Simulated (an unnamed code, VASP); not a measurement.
# GaAs (GaAsSb) in two plane-wave programs

Aim: how closely do two programs agree when they are given the same cell, functional and k mesh? The start cell is built, not measured: As first built, before any earlier steps moved the atoms: 0 of 8 As sites hold Sb, ordered to mimic a random alloy; start cell by Vegard's rule. The cell comes out of the VASP series on this material, whose earlier steps may have relaxed, scaled or displaced it; both programs get it as it stands.

Method: plane waves, with VASP 6.6.1 beside it; single point at LDA, in the unnamed code.

### 1. Set-up

The structure is cubic, space group F-43m (No. 216). Conventional cell: a = 5.606 Å, b = 5.606 Å, c = 5.606 Å, α = 90.00°, β = 90.00°, γ = 90.00°. Ga has 4 As at 2.43 Å nearest. As has 4 Ga at 2.43 Å nearest. As first built, before any earlier steps moved the atoms: 0 of 8 As sites hold Sb, ordered to mimic a random alloy; start cell by Vegard's rule. Farther neighbours are not listed.

### 2. The unnamed code: single point, LDA

The unnamed code runs on its default PAW (the set named soft_2) files.

A single point gives forces, pressure and levels at one fixed geometry, so differences don't come from the geometry; what else differs is listed under the comparison.

File input.yaml:

```yaml
crystal:
  lattice:
    - [0.0, 5.60594671, 5.60594671]
    - [5.60594671, 0.0, 5.60594671]
    - [5.60594671, 5.60594671, 0.0]
  atoms:
    - { symbol: Ga, position: [0.0, 0.0, 0.0] }
    - { symbol: Ga, position: [0.0, 0.0, 0.5] }
    - { symbol: Ga, position: [0.0, 0.5, 0.0] }
    - { symbol: Ga, position: [0.0, 0.5, 0.5] }
    - { symbol: Ga, position: [0.5, 0.0, 0.0] }
    - { symbol: Ga, position: [0.5, 0.0, 0.5] }
    - { symbol: Ga, position: [0.5, 0.5, 0.0] }
    - { symbol: Ga, position: [0.5, 0.5, 0.5] }
    - { symbol: As, position: [0.125, 0.125, 0.125] }
    - { symbol: As, position: [0.125, 0.125, 0.625] }
    - { symbol: As, position: [0.125, 0.625, 0.125] }
    - { symbol: As, position: [0.125, 0.625, 0.625] }
    - { symbol: As, position: [0.625, 0.125, 0.125] }
    - { symbol: As, position: [0.625, 0.125, 0.625] }
    - { symbol: As, position: [0.625, 0.625, 0.125] }
    - { symbol: As, position: [0.625, 0.625, 0.625] }
hamiltonian:
  xc: lda
  pseudopotentials: { kind: paw }
kpoints:
  mp_grid: { grid: [4, 4, 4] }
scf:
  occupations: { method: gaussian, width: 0.02 }
  n_extra_bands: 8
output:
  forces: true
  stress: true
  eigenvalues: true
  write_density: true
  write_potential: true
  elf: true
  volumetric_format: npy
```

Launch:

```
$ dft run input.yaml --threads 4 --pin off --max-ram 9216MiB --backend cpu --events-out ev --progress --plain --runs-dir out
```

Numbers of over 12 decimals in the logs are rounded to 6 here.

The log of the run:

```text
scf.n_extra_bands = 8 over 112 filled bands (N_el = 224.0): the run solves 120 bands
Engine: dft, aarch64-unknown-linux-gnu
Pseudopotentials: kind: paw
Pseudopotential: Ga, paw, valence charge 13, recommended cutoff 420 eV (normal), Ga.paw
Pseudopotential: As, paw, valence charge 15, recommended cutoff 420 eV (normal), As.paw
Functional definition: SPW92
  exchange = slater_x
  correlation = pw_c
Crystal: 16 atoms, lattice volume = 352.352 Å³
Basis set: ecut = 420 eV, 6855 PW (Γ)
Bands: 120, of which v1, the nominal top of the filled ones, is band 112 counted from 1 (111 counted from 0)
Symmetry: 192 space group operations
Space group: F-43m (ITA 216), of the structure as read, at distance tolerance 7.1e-5 Å
k-points: 8 of 64 (time reversal used)
Non-local potential: Ga, projectors of the file, l = 0: 2, l = 1: 2, l = 2: 3, l = 3: 1
Non-local potential: As, projectors of the file, l = 0: 2, l = 1: 2, l = 2: 3, l = 3: 1
PAW form: soft (Blöchl's): semilocal exchange-correlation on the pseudo side does not see the compensation charge
PAW frozen core: Ga, regenerated for the run's functional, and the local potential with it (the file was generated under x = pbe(κ = 0.804, μ = 0.219515), c = pbe(β = 0.066725))
PAW frozen core: As, regenerated for the run's functional, and the local potential with it (the file was generated under x = pbe(κ = 0.804, μ = 0.219515), c = pbe(β = 0.066725))
PAW one-centre angular grid: Ga, 590 points (default); XC on 64 Gauss nodes
PAW one-centre angular grid: As, 590 points (default); XC on 64 Gauss nodes
Initial density: superposition of atomic densities (neutral atoms: chi_scale 0, normalization atom), corrected by the library's trained network
Initial wavefunctions: pseudopotential atomic-orbital guess
Functional: x = slater, c = lda
SCF iter   1: F=—  HF=-67850.365553 eV  |F-HF|=—  |Δ(HF+E_count)|=         —  Δρ=5.13e-3  dr2=5.69e-2  ethr=1.77e-3  ⟨swp⟩=6.1  Hψ=3310  notcnv=0
preconditioner: auto → Resta (q_TF=auto, 2.530 Å⁻¹)  ε∞=4.3  [insulator: Δε(μ)=0.449 eV  Ē_g=13.098 eV  σ=0.020 eV  W_gap=1.00  n_scr=112 (ndim 8)  ℏωp=23.7 eV  f_vac=0.078  D(μ)=0.00/eV (n_scr^D=0)  ε∞_Penn≈4.3]
SCF iter   2: F=—  HF=-67850.340285 eV  |F-HF|=—  |Δ(HF+E_count)|=   2.53e-2  Δρ=2.83e-3  dr2=1.56e-2  ethr=2.54e-5  ⟨swp⟩=2.9  Hψ=2064  notcnv=0  defer=18
SCF iter   3: F=—  HF=-67850.338261 eV  |F-HF|=—  |Δ(HF+E_count)|=   2.02e-3  Δρ=5.59e-4  dr2=1.03e-3  ethr=6.96e-6  ⟨swp⟩=2.0  Hψ=1130  notcnv=0  defer=18
SCF iter   4: F=—  HF=-67850.338240 eV  |F-HF|=—  |Δ(HF+E_count)|=   2.05e-5  Δρ=1.76e-4  dr2=1.50e-4  ethr=4.61e-7  ⟨swp⟩=2.0  Hψ=1838  notcnv=0  defer=18
SCF iter   5: F=—  HF=-67850.338132 eV  |F-HF|=—  |Δ(HF+E_count)|=   1.09e-4  Δρ=1.03e-4  dr2=3.85e-5  ethr=6.68e-8  ⟨swp⟩=2.0  Hψ=1518  notcnv=0  defer=18
SCF iter   6: F=—  HF=-67850.338127 eV  |F-HF|=—  |Δ(HF+E_count)|=   5.14e-6  Δρ=2.18e-5  dr2=2.55e-6  ethr=1.72e-8  ⟨swp⟩=2.0  Hψ=1513  notcnv=0  defer=18
SCF iter   7: F=—  HF=-67850.338127 eV  |F-HF|=—  |Δ(HF+E_count)|=   1.40e-7  Δρ=6.55e-6  dr2=1.40e-7  ethr=1.14e-9  ⟨swp⟩=2.0  Hψ=1838  notcnv=0  defer=18
SCF iter   8: F=-67850.338127 eV  HF=-67850.338127 eV  |F-HF|=1.40e-9  |Δ(HF+E_count)|=   2.18e-8  Δρ=1.01e-6  dr2=3.03e-9  ethr=4.46e-11  ⟨swp⟩=10.2  Hψ=6175  notcnv=0
SCF 1 converged in 8 iterations: F = -67850.338127 eV  dr2 = 3.03e-9
  greatest PAW one-centre occupation: 0.999 electrons in one spin orbital (limit 2), on the As atom at site 15 (counted from 0), in its partial waves of l = 2
SCF converged after 8 iterations
Free energy (F): -67850.338127 eV
Harris-Foulkes:  -67850.338127 eV  (|F-HF|=1.40e-9)
Internal energy: -67850.338127 eV  (E = F + TS)
E sigma→0 (E₀):  -67850.338127 eV
Fermi energy:    8.459064 eV
--- Per-component energies (eV) ---
  E_band       = -2523.489846
  E_kinetic    = 1767.298399
  E_local      = -31118.757184  (includes V_loc(G=0)·N_el)
  E_nonlocal   = -1908.463112
  E_hartree    = 15672.764387
  E_xc         = -1186.341236
  E_vxc        = -1110.974079  (∫ρ·V_xc dr)
  E_paw        = -29333.536751  (= ΣΔE_a)
  E_vpaw       = -1498.125887  (= ΣTr[D̂ρ^β])
  E_aug_tail   = -0.000841  (compensation charges beyond the density's cutoff)
  E_ewald      = -21773.731469
  E_core_change = 30.429680  (= ΣΔE_core)
  E_smearing   = -0.000000  (= −TS)
  E_closure    = -0.000000  (closes the sum)
  Σ components = -67850.338127   (vs F -67850.338127, Δ=0.00e0)
--- Forces (eV/Å), atoms counted from 1 ---
  atom   1  Ga     0.00000000     0.00000000    -0.00000000
  atom   2  Ga     0.00000000    -0.00000000    -0.00000000
  atom   3  Ga     0.00000000    -0.00000000     0.00000000
  atom   4  Ga     0.00000000     0.00000000     0.00000000
  atom   5  Ga     0.00000000    -0.00000000     0.00000000
  atom   6  Ga     0.00000000    -0.00000000    -0.00000000
  atom   7  Ga     0.00000000    -0.00000000     0.00000000
  atom   8  Ga     0.00000000    -0.00000000    -0.00000000
  atom   9  As    -0.00000000     0.00000000     0.00000000
  atom  10  As    -0.00000000     0.00000000    -0.00000000
  atom  11  As    -0.00000000     0.00000000     0.00000000
  atom  12  As    -0.00000000     0.00000000     0.00000000
  atom  13  As    -0.00000000    -0.00000000    -0.00000000
  atom  14  As    -0.00000000     0.00000000    -0.00000000
  atom  15  As    -0.00000000    -0.00000000    -0.00000000
  atom  16  As    -0.00000000    -0.00000000    -0.00000000
  max |Σ_I F_I| component: 7.24e-16 eV/Å
--- Stress (GPa, compression-positive) ---
       -0.135341      -0.000000       0.000000
        0.000000      -0.135341       0.000000
       -0.000000      -0.000000      -0.135341
  P = ⅓ Tr σ = -0.1353 GPa (-1.353 kbar)
--- Band table (eV; the first three rows and the last of 8) ---
  k-point 0: bands = [... 108 lower, 7.0383, 8.2213, 8.2213, 8.2213, 8.6959, 9.1390, 9.1390, 9.1390, ... 4 higher]
  k-point 1: bands = [... 108 lower, 7.1642, 7.1642, 7.9741, 7.9741, 9.2661, 9.7818, 9.7925, 9.7925, ... 4 higher]
  k-point 2: bands = [... 108 lower, 7.5156, 7.5156, 7.5156, 7.5156, 9.6057, 9.6057, 10.3205, 10.3205, ... 4 higher]
  k-point 7: bands = [... 108 lower, 6.8684, 6.8684, 6.8684, 6.8684, 11.2381, 11.2381, 11.2381, 11.2381, ... 4 higher]
```

The job ended after 11 s (4 threads of Arm Neoverse V2, shared host; peak memory 1.2 GiB; 39 s of CPU time).

In the SCF lines HF is the Harris–Foulkes energy and dr2 the Hartree energy of the density residual, in eV; the loop may stop once dr2 is under the threshold and the program's other checks hold. Hψ counts applications of the Hamiltonian.

The run ends at a pressure of -0.14 GPa.

(Part 1 of 2 ends here.)

[Lines on the potential files, build, host, timing and source positions are cut from VASP's logs without a mark.]

[Logs are printed without paths, hosts, clocks, repeated set-up lines and the standing remarks that a program may print on its own settings, such as how far it seeks lower states.]

[Hosts, paths, dates, database ids (printed as entryN), source tags and the programs' standing remarks are cut or masked in the printed files.]
